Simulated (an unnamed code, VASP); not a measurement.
## InGa3N4 (ordered alloy, x = 0.75, built in the cubic cell of 8 atoms (invented)): VASP beside the unnamed code

Wanted: the spread between two codes on one cell, functional and k mesh. The cell is generated by rule, not measured, and may not be a known phase. The cell is taken from a series of runs on this material, whose earlier steps may have relaxed, scaled, displaced or heated it; both programs get it as it stands.

Program: the unnamed code. Level of theory: plane waves, with VASP 6.6.1 beside it; r2SCAN. Results are calculated unless marked as measured.

## Step 1: Set-up

It takes space group P-43m (No. 215, cubic). Conventional cell: a = 4.623 Å, b = 4.623 Å, c = 4.623 Å, α = 90.00°, β = 90.00°, γ = 90.00°. Nearest to Ga lie 4 N at 1.97 Å. Nearest to In lie 4 N at 2.12 Å. N has 3 Ga at 1.97 Å and 1 In at 2.12 Å nearest. Farther neighbours and most contacts between anions are not listed.

Coordinates:

```cif
data_structure
_symmetry_space_group_name_H-M 'P-43m'
_symmetry_Int_Tables_number 215
_cell_length_a 4.6234
_cell_length_b 4.6234
_cell_length_c 4.6234
_cell_angle_alpha 90.000
_cell_angle_beta 90.000
_cell_angle_gamma 90.000
_cell_volume 98.83
loop_
_atom_site_label
_atom_site_type_symbol
_atom_site_symmetry_multiplicity
_atom_site_Wyckoff_symbol
_atom_site_fract_x
_atom_site_fract_y
_atom_site_fract_z
_atom_site_occupancy
Ga1 Ga 3 d 0.00000 0.00000 0.50000 1
In1 In 1 b 0.50000 0.50000 0.50000 1
N1 N 4 e 0.23549 0.23549 0.76451 1
```

## Step 2: VASP: relaxation of cell and atoms, r2SCAN, pair 1

The relaxed volume is the usual yardstick between codes: in a stiff, nearly cubic crystal its relative difference is about their pressure difference at one cell divided by the bulk modulus.

Lines of VASP's logs that name or quote its potential files are left out.

INCAR

```
SYSTEM = InGa3N4
PREC = Accurate
ENCUT = 660
EDIFF = 1E-07
NELM = 120
ISMEAR = 0
SIGMA = 0.01
LREAL = .FALSE.
ALGO = Normal
METAGGA = R2SCAN
LASPH = .TRUE.
NBANDS = 44
LORBIT = 11
LWAVE = .FALSE.
LCHARG = .FALSE.
ISIF = 3
IBRION = 2
NSW = 80
EDIFFG = -0.005
GGA_COMPAT = .FALSE.
NELMIN = 4
EFERMI = MIDGAP
LMIXTAU = .TRUE.
KPAR = 2
```

POSCAR

```
InGa3N4
1.0
    4.6233630000      0.0000000000      0.0000000000
    0.0000000000      4.6233630000      0.0000000000
    0.0000000000      0.0000000000      4.6233630000
Ga In N
3 1 4
Direct
    0.0000000000      0.0000000000      0.5000001081
    0.0000000000      0.5000001081      0.0000000000
    0.5000001081      0.0000000000      0.0000000000
    0.5000001081      0.5000001081      0.5000001081
    0.2354909186      0.2354909186      0.7645092977
    0.2354909186      0.7645092977      0.2354909186
    0.7645092977      0.2354909186      0.2354909186
    0.7645092977      0.7645092977      0.7645092977
```

KPOINTS

```
Automatic mesh
0
Gamma
6 6 6
0 0 0
```

Potentials, in the order of the species: Ga_d, In_d and N (PBE family, release 64).

The run is started by

```bash
mpirun -np 2 vasp_std
```

Numbers of over 12 decimals in the logs are rounded to 6 here.

The program printed:

```text
[banner, memory and clock lines left out]
running    2 mpi-ranks, on    1 nodes
 distrk:  each k-point on    1 cores,    2 groups
 distr:  one band on    1 cores,    1 groups

 POSCAR found type information on POSCAR GaInN
 POSCAR found :  3 types and       8 ions
|                                                                             |
|               ----> ADVICE to this user running VASP <----                  |
|                                                                             |
|     You enforced a specific xc type in the INCAR file but a different       |
|     [... a line on the potential file left out ...]
|     I HOPE YOU KNOW WHAT YOU ARE DOING!                                     |
|                                                                             |

 LDA part: xc-table for (None), standard interpolation
 POSCAR, INCAR and KPOINTS ok, starting setup
 FFT: planning ... GRIDC
 FFT: planning ... GRID_SOFT
 FFT: planning ... GRID
 WAVECAR not read
 entering main loop
       N       E                     dE             d eps       ncg     rms          rms(c)
DAV:   1     0.844624675154E+03    0.84462E+03   -0.39880E+04  1904   0.340E+03
DAV:   2     0.701422337093E+02   -0.77448E+03   -0.74459E+03  1808   0.804E+02
DAV:   3    -0.102497651193E+03   -0.17264E+03   -0.16700E+03  1996   0.271E+02
DAV:   4    -0.117865204655E+03   -0.15368E+02   -0.15222E+02  2252   0.800E+01
DAV:   5    -0.118364236585E+03   -0.49903E+00   -0.49718E+00  2376   0.156E+01    0.181E+01
DAV:   6    -0.986163904995E+02    0.19748E+02   -0.24927E+01  2824   0.681E+01    0.105E+01
DAV:   7    -0.960875032292E+02    0.25289E+01   -0.47434E+00  1932   0.143E+01    0.364E+00
DAV:   8    -0.968775539050E+02   -0.79005E+00   -0.10111E+00  2080   0.106E+01    0.253E+00
DAV:   9    -0.961768878148E+02    0.70067E+00   -0.87413E-01  2136   0.843E+00    0.112E+00
DAV:  10    -0.971753415480E+02   -0.99845E+00   -0.49235E-01  2056   0.556E+00    0.386E-01
DAV:  11    -0.972099886282E+02   -0.34647E-01   -0.24667E-02  2264   0.110E+00    0.480E-01
DAV:  12    -0.972115261060E+02   -0.15375E-02   -0.21216E-03  2128   0.469E-01    0.429E-01
DAV:  13    -0.972067560221E+02    0.47701E-02   -0.33086E-03  2220   0.714E-01    0.225E-01
DAV:  14    -0.972444004440E+02   -0.37644E-01   -0.15533E-02  1804   0.977E-01    0.196E-01
[...]
DAV:  20    -0.972448283887E+02   -0.31801E-05   -0.48419E-06  2872   0.524E-02    0.143E-02
DAV:  21    -0.972448251596E+02    0.32290E-05   -0.51188E-06  2260   0.418E-02    0.484E-03
DAV:  22    -0.972448279958E+02   -0.28362E-05   -0.26287E-06  2244   0.176E-02    0.127E-03
DAV:  23    -0.972448281150E+02   -0.11913E-06   -0.18591E-07  1432   0.108E-02    0.178E-03
DAV:  24    -0.972448279615E+02    0.15344E-06   -0.31914E-07  1528   0.481E-03    0.123E-03
DAV:  25    -0.972448277439E+02    0.21764E-06   -0.78276E-08  1052   0.683E-03    0.313E-04
DAV:  26    -0.972448279766E+02   -0.23277E-06   -0.30090E-08  1008   0.206E-03    0.149E-04
DAV:  27    -0.972448280030E+02   -0.26354E-07   -0.89581E-09   948   0.120E-03
   1 F= -.97244828E+02 E0= -.97244828E+02  d E =-.972448E+02
[...]
2 F= -.97244659E+02 E0= -.97244659E+02  d E =0.168552E-03
[...]
3 F= -.97245917E+02 E0= -.97245917E+02  d E =-.108872E-02
[...]
4 F= -.97245916E+02 E0= -.97245916E+02  d E =-.108782E-02
[...]
5 F= -.97245917E+02 E0= -.97245917E+02  d E =-.108912E-02
 curvature:  -0.24 expect dE=-0.123E-04 dE for cont linesearch -0.222E-05
 ZBRENT: accuracy reached
 trial: gam=-0.03347 g(F)=  0.468E-04 g(S)=  0.480E-05 ort = 0.209E-03 (trialstep = 0.898E+00)
 search vector abs. value=  0.428E-04
 bond charge predicted
       N       E                     dE             d eps       ncg     rms          rms(c)
DAV:   1    -0.972459282462E+02   -0.11059E-04   -0.68130E-03  1768   0.355E-01    0.378E-02
DAV:   2    -0.972459384467E+02   -0.10200E-04   -0.15335E-04  2424   0.111E-01    0.715E-03
DAV:   3    -0.972459366055E+02    0.18411E-05   -0.97108E-06  2236   0.306E-02    0.438E-03
DAV:   4    -0.972459352487E+02    0.13569E-05   -0.39650E-06  2064   0.148E-02    0.215E-03
DAV:   5    -0.972459354879E+02   -0.23924E-06   -0.16245E-06  1828   0.103E-02    0.140E-03
DAV:   6    -0.972459357004E+02   -0.21249E-06   -0.29672E-07  1856   0.605E-03    0.794E-04
DAV:   7    -0.972459356887E+02    0.11685E-07   -0.17962E-08  1004   0.176E-03
   6 F= -.97245936E+02 E0= -.97245936E+02  d E =-.185637E-04
 trial-energy change:   -0.000019  1 .order   -0.000021   -0.000040   -0.000002
 step:   0.9660(harm=  0.9392)  dis= 0.00040  next Energy=   -97.245936 (dE=-0.186E-04)
 reached required accuracy - stopping structural energy minimisation
```

From OUTCAR (step 2):

```text
ion  position               nearest neighbor table
   1  0.000  0.000  0.500-   8 1.97   7 1.97   6 1.97   5 1.97   4 3.27   4 3.27   4 3.27   4 3.27

  LATTYP: Found a simple cubic cell.
 ALAT       =     4.6233630000

 Subroutine GETGRP returns: Found 24 space group operations
 (whereof 24 operations were pure point group operations)

The static configuration has the point symmetry T_d .

 Found     20 irreducible k-points:

   k-points           NKPTS =     20   k-points in BZ     NKDIM =     20   number of bands    NBANDS=     44

   dimension x,y,z NGX =    40 NGY =   40 NGZ =   40
   dimension x,y,z NGXF=    80 NGYF=   80 NGZF=   80

   ENCUT  =  660.0 eV  48.51 Ry    6.96 a.u.   9.68  9.68  9.68*2*pi/ulx,y,z

   NELECT =      72.0000    total number of electrons

 k-points in reciprocal lattice and weights: Automatic mesh
   0.00000000  0.00000000  0.00000000       0.005
   0.16666667  0.00000000  0.00000000       0.028
   0.33333333  0.00000000  0.00000000       0.028
   0.50000000  0.00000000  0.00000000       0.014
   0.16666667  0.16666667  0.00000000       0.056
   0.33333333  0.16666667  0.00000000       0.111
   0.50000000  0.16666667  0.00000000       0.056
   0.33333333  0.33333333  0.00000000       0.056
   0.50000000  0.33333333  0.00000000       0.056
[...]
0.50000000  0.50000000  0.33333333       0.028
   0.50000000  0.50000000  0.50000000       0.005

 average (electrostatic) potential at core
       1 -67.9721       2 -67.9721       3 -67.9721       4 -99.4800       5 -64.5665
       6 -64.5665       7 -64.5665       8 -64.5665

 E-fermi :   6.1297

 k-point     1 :       0.0000    0.0000    0.0000
  band No.  band energies     occupation
    ...
     32       2.9537      2.00000
     33       2.9537      2.00000
     34       5.4561      2.00000
     35       5.4561      2.00000
     36       5.4561      2.00000
     37       6.8033      0.00000
     38       9.1710      0.00000
     39       9.1710      0.00000
     40       9.1710      0.00000
     41      12.2191      0.00000
    ...

 k-point     2 :       0.1667    0.0000    0.0000
  band No.  band energies     occupation
    ...
     32       3.0106      2.00000
     33       3.0106      2.00000
     34       4.5952      2.00000
     35       5.2831      2.00000
     36       5.2831      2.00000
     37       7.7262      0.00000
     38       9.3566      0.00000
     39       9.7022      0.00000
     40       9.7022      0.00000
     41      12.4392      0.00000
    ...

 k-point     3 :       0.3333    0.0000    0.0000
  band No.  band energies     occupation
    ...
     32       3.3870      2.00000
     33       3.3946      2.00000
     34       3.3946      2.00000
     35       4.7965      2.00000
     36       4.7965      2.00000
     37       9.0160      0.00000
     38       9.7810      0.00000
     39      10.9659      0.00000
     40      10.9659      0.00000
     41      12.7111      0.00000
    ...

  Total        0.0071175      0.0071175      0.0071175      0.0000000      0.0000000     -0.0000000
  in kB        0.1148753      0.1148753      0.1148753      0.0000000      0.0000000     -0.0000000
  external PRESSURE =       0.1148753 kB  Pullay stress =       0.0000000 kB

  energy-cutoff  :      660.00
  volume of cell :       99.27
      direct lattice vectors                 reciprocal lattice vectors
     4.630248677  0.000000000 -0.000000000     0.215971122  0.000000000  0.000000000
    -0.000000000  4.630248677 -0.000000000    -0.000000000  0.215971122 -0.000000000
    -0.000000000  0.000000000  4.630248677     0.000000000  0.000000000  0.215971122

 POSITION                                       TOTAL-FORCE (eV/Angst)
 -----------------------------------------------------------------------------------
     -0.00000      4.63025      2.31512         0.000000     -0.000000     -0.000000
      0.00000      2.31512     -0.00000         0.000000     -0.000000      0.000000
      2.31512      0.00000     -0.00000         0.000000     -0.000000      0.000000
      2.31512      2.31512      2.31512        -0.000000     -0.000000     -0.000000
      1.09103      1.09103      3.53922         0.000412      0.000412     -0.000412
      1.09103      3.53922      1.09103         0.000412     -0.000412      0.000412
      3.53922      1.09103      1.09103        -0.000412      0.000412      0.000412
      3.53922      3.53922      3.53922        -0.000412     -0.000412     -0.000412
 -----------------------------------------------------------------------------------
    total drift:                               -0.001418     -0.001418     -0.001418

  FREE ENERGIE OF THE ION-ELECTRON SYSTEM (eV)
  ---------------------------------------------------
  free  energy   TOTEN  =       -97.2459356887 eV

  energy  without entropy=      -97.2459356887  energy(sigma->0) =      -97.24593569

 reached required accuracy - stopping structural energy minimisation

 total charge
# of ion       s       p       d       tot
------------------------------------------
    1        0.749   0.838  10.174  11.762
    2        0.749   0.838  10.174  11.762
    3        0.749   0.838  10.174  11.762
    4        0.771   0.899  10.026  11.696
    5        1.234   2.501   0.000   3.735
    6        1.234   2.501   0.000   3.735
    7        1.234   2.501   0.000   3.735
    8        1.234   2.501   0.000   3.735
--------------------------------------------------
tot          7.954  13.418  40.549  61.922

[... 3 further parts left out ...]
```

CONTCAR:

```
InGa3N4
   1.00000000000000
     4.6302486770331086    0.0000000000000000   -0.0000000000000000
    -0.0000000000000000    4.6302486770331086   -0.0000000000000000
    -0.0000000000000000    0.0000000000000000    4.6302486770331086
  Ga              In              N
     3     1     4
Direct
     0.0000000000000000    1.0000000000000000    0.5000001080999965
     0.0000000000000000    0.5000001080999965    0.0000000000000000
     0.5000001080999965    0.0000000000000000    0.0000000000000000
     0.5000001080999965    0.5000001080999965    0.5000001080999965
     0.2356306073288172    0.2356306073288172    0.7643696089711846
     0.2356306073288172    0.7643696089711846    0.2356306073288172
     0.7643696089711846    0.2356306073288172    0.2356306073288172
     0.7643696089711846    0.7643696089711846    0.7643696089711846
```

The PAW data sets were made with PBE, which is usual practice but a small mismatch for other functionals. The run keeps the 24 symmetry operations of its start, so it cannot find a distortion of lower symmetry.

(Part 1 of 3 ends here.)

[Lines on the potential files, build, host, timing and source positions are cut from VASP's logs without a mark.]

[Logs are printed without paths, hosts, clocks, repeated set-up lines and the standing remarks that a program may print on its own settings, such as how far it seeks lower states.]

[Hosts, paths, dates, database ids (printed as entryN), source tags and the programs' standing remarks are cut or masked in the printed files.]

[VASP runs that did not converge can be left out without a line of their own.]
